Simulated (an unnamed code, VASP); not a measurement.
## One calculation of SrAs3S, two programs

```
Sr S As
1.0
     7.73273    0.00000    1.25301
     0.00000    5.64083    0.00000
    -0.75896    0.00000    5.69289
Sr S As
2 2 6
Direct
  0.75412 0.25000 0.11519
  0.24588 0.75000 0.88481
  0.12052 0.25000 0.88706
  0.87948 0.75000 0.11294
  0.08202 0.25000 0.50380
  0.91798 0.75000 0.49620
  0.38597 0.47299 0.36351
  0.61403 0.97299 0.63649
  0.61403 0.52701 0.63649
  0.38597 0.02701 0.36351
```

Alike in both runs: functional PBE; k mesh 3 × 4 × 4; occupations fermi-dirac, width 0.0339 eV; no spin polarisation.

The unnamed code relaxed the structure, and its values are those at the end. VASP's run is a single point on that final structure, the one shown.

```csv
,VASP,unnamed code
version,VASP 6.6.1,unnamed code
potentials or method,"VASP PAW PBE potentials, release 64 (Sr_sv, S, As)",PAW plane waves
plane-wave cutoff (eV),520,420
valence electrons in the cell,62,122
```

VASP gave:

```
pressure (GPa)                     : 0.2
rms of the force components (eV/Å) : 0.019
```

What did the unnamed code give for the same quantities?

Pressure (GPa): 0.0; rms of the force components (eV/Å): 0.001.

With one functional, cell and mesh, what is left measures potentials, basis and numerics. The two sets of potentials don't hold the same shells in valence.

Cost of the runs:

- unnamed code: 274 s of wall time on 2 threads of an Intel Xeon 6975P-C (Granite Rapids), started by `dft run input.yaml --threads 2 --pin off --max-ram 3584MiB --backend cpu --events-out ev --progress --plain --runs-dir out`.

Each time is that of a single run on a host shared with other jobs, which can slow it. The unnamed code's time covers its whole relaxation, of 31 steps. The unnamed code was a development build. These times show the scale of the cost.
